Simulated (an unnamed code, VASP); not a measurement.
**ZrSnSe2S2 (1T-SnSSe under 1T-ZrSSe, AC): VASP beside the unnamed code**

Wanted: the spread between two codes on one cell, functional and k mesh. Of the first pair: The structure shown is the start of the unnamed-code relaxation below; VASP solves that cell, so the two are compared at the walk's first step.

Program: the unnamed code. Level of theory: plane waves, with VASP 6.6.1 beside it; PBE with D3(BJ). Results are calculated unless marked as measured.

## 1. Set-up

The cell holds 6 atoms: 2 Se, 1 Sn, 2 S and 1 Zr. Cell: a = 3.763 Å, b = 3.763 Å, c = 47.800 Å, α = 90.0°, β = 90.0°, γ = 120.0°. Vacuum lies along c.

## 2. The unnamed code: relaxation, PBE with D3(BJ)

The unnamed code runs on its default PAW (the set named soft_2) files.

The two programs are compared at the cell with which this relaxation starts, whose forces are those of its first step.

The input, input.yaml:

```yaml
crystal:
  lattice:
    - [3.7625, 0.0, 0.0]
    - [-1.88125, 3.2584205817, 0.0]
    - [0.0, 0.0, 47.8001287997]
  atoms:
    - { symbol: Se, position: [0.6666666667, 0.3333333333, 0.4121327807] }
    - { symbol: Sn, position: [0.0, 0.0, 0.4362633397] }
    - { symbol: S, position: [0.3333333333, 0.6666666667, 0.4549751552] }
    - { symbol: Se, position: [0.3333333333, 0.6666666667, 0.5187825147] }
    - { symbol: Zr, position: [0.6666666667, 0.3333333333, 0.5559096264] }
    - { symbol: S, position: [0.0, 0.0, 0.5878672193] }
  periodic: [true, true, false]
kpoints:
  mp_grid: { grid: [12, 12, 1] }
hamiltonian:
  xc: pbe
  dispersion: d3bj
scf:
  occupations: { method: fermi_dirac, width: 0.05 }
  convergence: { dr2_threshold: 1.0e-09 }
relax:
  f_tol: 0.004
  max_steps: 90
  cell: {}
output:
  write_potential: true
  write_density: true
  volumetric_format: npy
```

Started as:

```bash
> dft run input.yaml --threads 2 --pin off --max-ram 3072MiB --backend cpu --events-out ev --progress --plain --runs-dir out
```

Numbers of over 12 decimals in the logs are rounded to 6 here.

Log:

```text
Warning: relax.cell: scf.convergence.dr2_threshold = 1e-9 eV is looser than the 1.7721869096e-10 eV advised for a relaxation that steers and ends on the stress (1e-10 eV for each atom of the cell: 6, times the square of relax.cell.stress_2d_tol = 0.05 N/m over 18.4 Å (the atoms' height at the walk's start and 5 Å past either face), 2.717e-2 GPa, over a crystal's default 0.05). What an SCF threshold leaves in a stress goes as its square root, and in the free energy as the threshold itself, and one threshold admits the most on a small cell: [figures from the program's tests cut] Set scf.convergence.dr2_threshold to 1.7721869096e-10 eV or tighter. [rest of the remark cut]
Engine: dft, x86_64-unknown-linux-gnu
Pseudopotentials: kind: paw
Pseudopotential: Se, paw, valence charge 16, recommended cutoff 420 eV (normal), Se.paw
Pseudopotential: Sn, paw, valence charge 14, recommended cutoff 420 eV (normal), Sn.paw
Pseudopotential: S, paw, valence charge 6, recommended cutoff 420 eV (normal), S.paw
Pseudopotential: Zr, paw, valence charge 12, recommended cutoff 420 eV (normal), Zr.paw
Functional definition: PBE
  parameter kappa = 0.804
  parameter beta = 0.066725
  exchange = pbe_x(kappa = kappa, mu = beta*pi^2/3)
  correlation = pbe_c(beta = beta)
Crystal: 6 atoms, lattice volume = 586.020 Å³
Basis set: ecut = 420 eV, 11475 PW (Γ), exchange–correlation on 54×54×640 points (8 copies of the dense FFT grid, shifted against one another)
Bands: 42, of which v1, the nominal top of the filled ones, is band 35 counted from 1 (34 counted from 0)
Symmetry: 6 space group operations
Space group: P3m1 (ITA 156), of the structure as read, at distance tolerance 8.4e-5 Å
k-points: 19 of 144 (time reversal used)
Non-local potential: Se, projectors of the file, l = 0: 2, l = 1: 2, l = 2: 3, l = 3: 1
Non-local potential: Sn, projectors of the file, l = 0: 2, l = 1: 2, l = 2: 2, l = 3: 2
Non-local potential: S, projectors of the file, l = 0: 2, l = 1: 2, l = 2: 2
Non-local potential: Zr, projectors of the file, l = 0: 3, l = 1: 2, l = 2: 2, l = 3: 2
PAW form: soft (Blöchl's): semilocal exchange-correlation on the pseudo side does not see the compensation charge
PAW one-centre angular grid: Se, 590 points (default); XC on 64 Gauss nodes
PAW one-centre angular grid: Sn, 590 points (default); XC on 64 Gauss nodes
PAW one-centre angular grid: S, 110 points (default); XC on 64 Gauss nodes
PAW one-centre angular grid: Zr, 590 points (default); XC on 64 Gauss nodes
Initial density: superposition of atomic densities (neutral atoms: chi_scale 0, normalization atom), corrected by the library's trained network
Initial wavefunctions: pseudopotential atomic-orbital guess
Functional: x = pbe(κ = 0.804, μ = 0.219515), c = pbe(β = 0.066725)
SCF iter   1: F=—  HF=-22954.282202 eV  |F-HF|=—  |Δ(HF+E_count)|=         —  Δρ=1.98e-3  dr2=8.10e-2  ethr=1.77e-3  ⟨swp⟩=16.9  Hψ=5364  notcnv=0  defer=1
preconditioner: auto → Resta (q_TF=auto, 1.915 Å⁻¹)  ε∞=2.0  [insulator: Δε(μ)=0.440 eV  Ē_g=8.539 eV  σ=0.050 eV  W_gap=0.97  n_scr=28 (ndim 8)  ℏωp=8.7 eV  f_vac=0.748  D(μ)=0.02/eV (n_scr^D=0)  ε∞_Penn≈2.0  vacuum switching on, ρ_ref=5.3e-3 e/Å³]
SCF iter   2: F=—  HF=-22954.280332 eV  |F-HF|=—  |Δ(HF+E_count)|=   1.87e-3  Δρ=1.53e-3  dr2=1.74e-1  ethr=1.16e-4  ⟨swp⟩=3.9  Hψ=1810  notcnv=0  defer=22
SCF iter   3: F=—  HF=-22954.271262 eV  |F-HF|=—  |Δ(HF+E_count)|=   9.07e-3  Δρ=8.73e-4  dr2=4.86e-2  ethr=1.16e-4  ⟨swp⟩=3.6  Hψ=1407  notcnv=0  defer=23
SCF iter   4: F=—  HF=-22954.267842 eV  |F-HF|=—  |Δ(HF+E_count)|=   3.42e-3  Δρ=3.92e-4  dr2=5.08e-3  ethr=6.94e-5  ⟨swp⟩=2.0  Hψ=1108  notcnv=0  defer=25
SCF iter   5: F=—  HF=-22954.267560 eV  |F-HF|=—  |Δ(HF+E_count)|=   2.83e-4  Δρ=1.41e-4  dr2=2.48e-4  ethr=7.25e-6  ⟨swp⟩=2.9  Hψ=1152  notcnv=0  defer=25
SCF iter   6: F=—  HF=-22954.267659 eV  |F-HF|=—  |Δ(HF+E_count)|=   9.93e-5  Δρ=4.80e-5  dr2=2.61e-5  ethr=3.54e-7  ⟨swp⟩=3.2  Hψ=1476  notcnv=0  defer=25
SCF iter   7: F=—  HF=-22954.267603 eV  |F-HF|=—  |Δ(HF+E_count)|=   5.55e-5  Δρ=2.06e-5  dr2=1.02e-5  ethr=3.72e-8  ⟨swp⟩=3.2  Hψ=1476  notcnv=0  defer=25
SCF iter   8: F=—  HF=-22954.267604 eV  |F-HF|=—  |Δ(HF+E_count)|=   1.62e-7  Δρ=9.04e-6  dr2=2.26e-6  ethr=1.46e-8  ⟨swp⟩=3.2  Hψ=1328  notcnv=0  defer=25
[...]
Basis set: ecut = 420 eV, 11235 PW (Γ), exchange–correlation on 50×50×640 points (8 copies of the dense FFT grid, shifted against one another)
Initial wavefunctions: pseudopotential atomic-orbital guess (no wavefunctions were taken with the density)
iter 1 solved again at ethr=3.18e-7 eV; its pass at ethr=3.10e-3 eV (dr2=2.23e-4 eV) is discarded
SCF iter   1: F=—  HF=-22957.406335 eV  |F-HF|=—  |Δ(HF+E_count)|=         —  Δρ=1.08e-5  dr2=9.39e-8  ethr=3.18e-7  ⟨swp⟩=5.5  Hψ=8113  notcnv=0
eigensolver tolerance schedule: the retry pair's looser diagonalisation over-reported the residual by 2371.21 of it (diagonalisation noise at 0.32 of the residual, at the tolerance the schedule requests for it); recorded, not acted on — ethr = c·dr2/N_el stays at c = 1.0e-1
preconditioner: auto → Resta (q_TF=auto, 1.922 Å⁻¹)  ε∞=2.1  [insulator: Δε(μ)=0.416 eV  Ē_g=8.258 eV  σ=0.050 eV  W_gap=0.97  n_scr=28 (ndim 8)  ℏωp=8.8 eV  f_vac=0.724  D(μ)=0.02/eV (n_scr^D=0)  ε∞_Penn≈2.1  vacuum switching on, ρ_ref=4.9e-3 e/Å³]
SCF iter   2: F=—  HF=-22957.406429 eV  |F-HF|=—  |Δ(HF+E_count)|=   9.40e-5  Δρ=5.45e-6  dr2=2.93e-8  ethr=1.34e-10  ⟨swp⟩=5.3  Hψ=2735  notcnv=0
SCF iter   3: F=—  HF=-22957.406429 eV  |F-HF|=—  |Δ(HF+E_count)|=   7.54e-8  Δρ=1.74e-6  dr2=4.72e-8  ethr=4.18e-11  ⟨swp⟩=3.0  Hψ=1357  notcnv=0
SCF iter   4: F=—  HF=-22957.406429 eV  |F-HF|=—  |Δ(HF+E_count)|=  7.39e-10  Δρ=9.06e-7  dr2=1.17e-8  ethr=4.18e-11  ⟨swp⟩=2.4  Hψ=1087  notcnv=0
SCF iter   5: F=-22957.406429 eV  HF=-22957.406429 eV  |F-HF|=5.09e-11  |Δ(HF+E_count)|=  5.71e-10  Δρ=3.53e-7  dr2=5.45e-10  ethr=1.43e-12  ⟨swp⟩=15.4  Hψ=6770  notcnv=0
SCF 10 converged in 5 iterations: F = -22957.406429 eV  dr2 = 5.45e-10
relax step  10: F+E_penalty+E_count = -22957.40642864 eV  Δ(F+E_penalty+E_count) = +5.508e-4 eV  max|allowed force component| = 2.374e-3 eV/Å  Δτ_max = 0.0000 Å  P = -0.018 N/m  Ω = 572.716 Å³  fix = [c, alpha, beta]  reactions: c -0.000 N/m  stress off target by 1.76e-2 N/m on what of the cell is left free  SCF on the basis re-selected at this cell (its energy is not comparable with the rows above)  (5 SCF iters)
basis re-selected at this cell: Δ(F+E_penalty+E_count) = +5.508e-4 eV, ΔP = -0.022 N/m vs the last step (what re-selecting the basis moved, of the pressure what is left beyond the Pulay correction that the steps carried, after the strain that the cell walked since its last selection, with what the two solves' SCF thresholds leave and, on support functions, any second-order correction that the steps lacked; it is no measure of the basis error at this ecutwfc). The dense FFT grid was sized anew with the basis: this SCF ran on 25×25×320 points, the steps before it on 27×27×320, so part of this shift can come from that change (see relax.cell in the input reference). [rest of the remark cut]
WARN: The output density's exchange-correlation potential varies sharply where the density is thin. Do not read a vacuum level from v_tot or v_xc, or from such a field of the output density. On a cell that repeats whose density bears no net charge and no dipole along the vacuum's axis use v_es (v_loc + v_h of the components); under efield.dipole_correction with no amplitude use v_es + v_field, which holds any externa [...]
SCF converged after 5 iterations
Free energy (F): -22957.406429 eV
Harris-Foulkes:  -22957.406429 eV  (|F-HF|=5.09e-11)
Internal energy: -22957.406122 eV  (E = F + TS)
E sigma→0 (E₀):  -22957.406275 eV
Entropy (-TS):   -0.000307 eV (-0.051 meV/atom)
Fermi energy:    -5.450172 eV
--- Per-component energies (eV) ---
  E_band       = -1977.882459
  E_kinetic    = 970.743605
  E_local      = -300102.988593  (includes V_loc(G=0)·N_el)
  E_nonlocal   = -1087.546279
  E_hartree    = 149456.934814
  E_xc         = -946.014966
  E_vxc        = -657.405624  (∫ρ·V_xc dr)
  E_paw        = -12117.971019  (= ΣΔE_a)
  E_vpaw       = -14.549275  (= ΣTr[D̂ρ^β])
  E_aug_tail   = -0.001166  (compensation charges beyond the density's cutoff)
  E_ewald      = 140871.144253
  E_disp       = -1.706770  (pairwise vdW)
  E_smearing   = -0.000307  (= −TS)
  E_closure    = -0.000000  (closes the sum)
  Σ components = -22957.406429   (vs F -22957.406429, Δ=0.00e0)
--- Forces (eV/Å), atoms counted from 1 ---
  atom   1  Se     0.00000000    -0.00000000    -0.00237433
  atom   2  Sn     0.00000000    -0.00000000    -0.00027018
  atom   3  S      0.00000000     0.00000000     0.00234365
  atom   4  Se     0.00000000     0.00000000     0.00204491
  atom   5  Zr     0.00000000    -0.00000000    -0.00133063
  atom   6  S      0.00000000    -0.00000000    -0.00041697
  max |Σ_I F_I| component: 3.55e-6 eV/Å
--- 2D stress c σ (N/m, compression-positive) ---
       -0.017618       0.000000      -0.000000
        0.000000      -0.017618      -0.000000
       -0.000000      -0.000000      -0.000000
  P = ½ c Tr σ = -0.0176 N/m
--- Band table (eV; the first three rows and the last of 19) ---
  k-point 0: bands = [... 31 lower, -6.1049, -6.1049, -5.6453, -5.6453, -4.3688, -4.3688, -4.3142, -3.5331, ... 3 higher]
  k-point 1: bands = [... 31 lower, -6.4524, -6.1624, -6.1270, -5.8789, -4.2933, -4.0982, -3.9943, -3.3940, ... 3 higher]
  k-point 2: bands = [... 31 lower, -7.1433, -6.2724, -6.2400, -6.2016, -4.3772, -3.7554, -3.6217, -3.1426, ... 3 higher]
  k-point 18: bands = [... 31 lower, -7.8345, -7.5872, -7.0971, -7.0674, -4.2062, -3.6296, -3.1216, -2.8612, ... 3 higher]
  the weakly bound empty levels are not read free of the cell's end (no_gap_told)
--- Relaxed structure (9 steps of the walk, 9 accepted, 1 SCFs on fresh bases) ---
  F+E_penalty+E_count = -22957.40642864 eV   max|allowed force component| = 2.374e-3 eV/Å   (the final SCF, on the basis selected at the relaxed cell)
  cell:  # Å, volume = 572.7159 Å³
    - [3.719544, 0.0, 0]
    - [-1.859772, 3.221220, 0]
    - [0, 0, 47.8001287997]
  atoms:
    - { symbol: Se, position: [0.666667, 0.333333, 0.391980] }
    - { symbol: Sn, position: [0, 0, 0.426066] }
    - { symbol: S, position: [0.333333, 0.666667, 0.456842] }
    - { symbol: Se, position: [0.333333, 0.666667, 0.531153] }
    - { symbol: Zr, position: [0.666667, 0.333333, 0.565378] }
    - { symbol: S, position: [0, 0, 0.594511] }
```

The job ended after 13 min (2 threads of Intel Xeon at 2.50GHz (Skylake/Cascade Lake), shared host; peak memory 1.1 GiB).

Reading the cycles: dr2 is the Hartree energy of the density residual (eV), the measure of convergence; HF is the Harris–Foulkes estimate of the energy, which meets the free energy F at convergence.

## 3. VASP: single point, PBE with D3(BJ), start cell, pair 1

The same cell, functional, mesh and smearing now go to VASP, with its own data sets.

Lines of VASP's logs that name or quote its potential files are left out.

The input, INCAR:

```
SYSTEM = ZrSnSe2S2
PREC = Accurate
ENCUT = 400
EDIFF = 1E-06
NELM = 120
ISMEAR = -1
SIGMA = 0.05
LREAL = .FALSE.
ALGO = Normal
GGA = PE
IVDW = 12
NBANDS = 31
LASPH = .TRUE.
LORBIT = 11
LWAVE = .FALSE.
LCHARG = .FALSE.
ISIF = 2
LDIPOL = .TRUE.
IDIPOL = 3
DIPOL = 0.5 0.5 0.494
LVHAR = .TRUE.
GGA_COMPAT = .FALSE.
EFERMI = MIDGAP
NELMDL = -8
KPAR = 2
```

The input, POSCAR:

```
ZrSnSe2S2
1.0
    3.7625000000      0.0000000000      0.0000000000
   -1.8812500000      3.2584210000      0.0000000000
    0.0000000000      0.0000000000     47.8001290000
Se Sn S Zr
2 1 2 1
Direct
    0.6666666667      0.3333333333      0.4121327790
    0.3333333333      0.6666666667      0.5187825121
    0.0000000000      0.0000000000      0.4362633415
    0.3333333333      0.6666666667      0.4549751529
    0.0000000000      0.0000000000      0.5878672210
    0.6666666667      0.3333333333      0.5559096294
```

The input, KPOINTS:

```
Automatic mesh
0
Gamma
12 12 1
0 0 0
```

The projector-augmented-wave data sets are Se, Sn_d, S and Zr_sv (PBE family, release 64).

Started as:

```bash
> mpirun -np 2 vasp_std
```

Log:

```text
[banner, memory and clock lines left out]
running    2 mpi-ranks, on    1 nodes
 distrk:  each k-point on    1 cores,    2 groups
 distr:  one band on    1 cores,    1 groups

 POSCAR found type information on POSCAR SeSnS Zr
 POSCAR found :  4 types and       6 ions
 LDA part: xc-table for (Slater+PW92), standard interpolation
 POSCAR, INCAR and KPOINTS ok, starting setup
 FFT: planning ... GRIDC
 FFT: planning ... GRID_SOFT
 FFT: planning ... GRID
 WAVECAR not read
 entering main loop
       N       E                     dE             d eps       ncg     rms          rms(c)
DAV:   1     0.422537488990E+03    0.42254E+03   -0.18227E+04  1442   0.102E+03
DAV:   2     0.243959419773E+02   -0.39814E+03   -0.39064E+03  1671   0.268E+02
DAV:   3    -0.286572143568E+02   -0.53053E+02   -0.52753E+02  1586   0.113E+02
DAV:   4    -0.322871574319E+02   -0.36299E+01   -0.36233E+01  1957   0.266E+01
DAV:   5    -0.324762785874E+02   -0.18912E+00   -0.18909E+00  1838   0.418E+00
DAV:   6    -0.324788430650E+02   -0.25645E-02   -0.25644E-02  1748   0.610E-01
DAV:   7    -0.324789377408E+02   -0.94676E-04   -0.94674E-04  1878   0.115E-01
DAV:   8    -0.324789429014E+02   -0.51606E-05   -0.51602E-05  1948   0.203E-02    0.168E+01
DAV:   9    -0.298402307138E+02    0.26387E+01   -0.85882E+00  1381   0.160E+01    0.942E+00
DAV:  10    -0.297181021613E+02    0.12213E+00   -0.19883E+00  1670   0.719E+00    0.397E+00
DAV:  11    -0.296945799629E+02    0.23522E-01   -0.63505E-01  1648   0.390E+00    0.154E+00
DAV:  12    -0.296846011889E+02    0.99788E-02   -0.15989E-01  1607   0.224E+00    0.448E-01
DAV:  13    -0.296829334132E+02    0.16678E-02   -0.22147E-02  1611   0.774E-01    0.283E-01
DAV:  14    -0.296832025770E+02   -0.26916E-03   -0.33110E-03  1565   0.328E-01    0.107E-01
[...]
DAV:  22    -0.296834246889E+02   -0.45055E-04   -0.21059E-06  1107   0.439E-03    0.242E-03
DAV:  23    -0.296834403164E+02   -0.15628E-04   -0.33919E-07   991   0.240E-03    0.135E-03
DAV:  24    -0.296834528140E+02   -0.12498E-04   -0.34521E-07   964   0.212E-03    0.622E-04
DAV:  25    -0.296834601752E+02   -0.73612E-05   -0.12679E-07   940   0.140E-03    0.511E-04
DAV:  26    -0.296834640380E+02   -0.38628E-05   -0.52638E-08   883   0.880E-04    0.278E-04
DAV:  27    -0.296834676592E+02   -0.36212E-05   -0.78237E-08   905   0.751E-04    0.192E-04
DAV:  28    -0.296834688966E+02   -0.12375E-05   -0.27959E-08   862   0.485E-04    0.119E-04
DAV:  29    -0.296834695782E+02   -0.68156E-06   -0.13741E-08   848   0.373E-04
   1 F= -.31526456E+02 E0= -.31526316E+02  d E =-.280058E-03
```

(Part 1 of 2 ends here.)

[Lines on the potential files, build, host, timing and source positions are cut from VASP's logs without a mark.]

[Logs are printed without paths, hosts, clocks, repeated set-up lines and the standing remarks that a program may print on its own settings, such as how far it seeks lower states.]

[Hosts, paths, dates, database ids (printed as entryN), source tags and the programs' standing remarks are cut or masked in the printed files.]

[VASP runs that did not converge can be left out without a line of their own.]
